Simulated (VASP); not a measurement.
A run of VASP 6.6.1:

POSCAR

```
Al2BiAs
1.0
    2.1258430812      1.2273560751      6.9685935388
   -2.1258430812      1.2273560751      6.9685935388
    0.0000000000     -2.4547121504      6.9685935387
As Bi Al
1 1 2
Direct
   -0.0004371783     -0.0004371783     -0.0004371783
    0.5010418884      0.5010418884      0.5010418884
    0.6318111293      0.6318111293      0.6318111293
    0.1175841606      0.1175841606      0.1175841606
```

File INCAR.step1:

```
SYSTEM = Al2BiAs
PREC = Accurate
ENCUT = 520
ISMEAR = -1
SIGMA = 0.02
LREAL = .False.
LASPH = .True.
NELM = 100
NBANDS = 21
GGA = PE
ALGO = Normal
EDIFF = 1E-4
LWAVE = .True.
LCHARG = .False.
```

INCAR.step2

```
SYSTEM = Al2BiAs
PREC = Accurate
ENCUT = 520
EDIFF = 1E-7
ISMEAR = -1
SIGMA = 0.02
LREAL = .False.
LASPH = .True.
NELM = 100
ALGO = Normal
ISIF = 2
LWAVE = .False.
LCHARG = .True.
METAGGA = R2SCAN
LMIXTAU = .True.
LELF = .True.
LVHAR = .True.
NBANDS = 21
ISTART = 1
```

File KPOINTS:

```
Automatic mesh
0
Gamma
  6 6 6
  0 0 0
```

Potentials or basis: VASP PAW PBE potentials, release 64 (As, Bi_d, Al).

Launch:

```console
$ cat potpaw_PBE.64/As/POTCAR potpaw_PBE.64/Bi_d/POTCAR potpaw_PBE.64/Al/POTCAR > POTCAR
$ cp INCAR.step1 INCAR
$ mpirun -np 1 vasp_std > vasp.out
$ cp INCAR.step2 INCAR
$ mpirun -np 1 vasp_std > vasp.out
```

Hardware: 1 thread of AMD EPYC 7R13 Processor (Zen 3), with other jobs on the host.

**Question.** How long does it take, and how much memory?

**Answer.** Run time: 17 min on 1 thread of AMD EPYC 7R13 Processor (Zen 3), on a shared host, peak memory 0.47 GiB. Counts: scf iterations 15, k points 32.
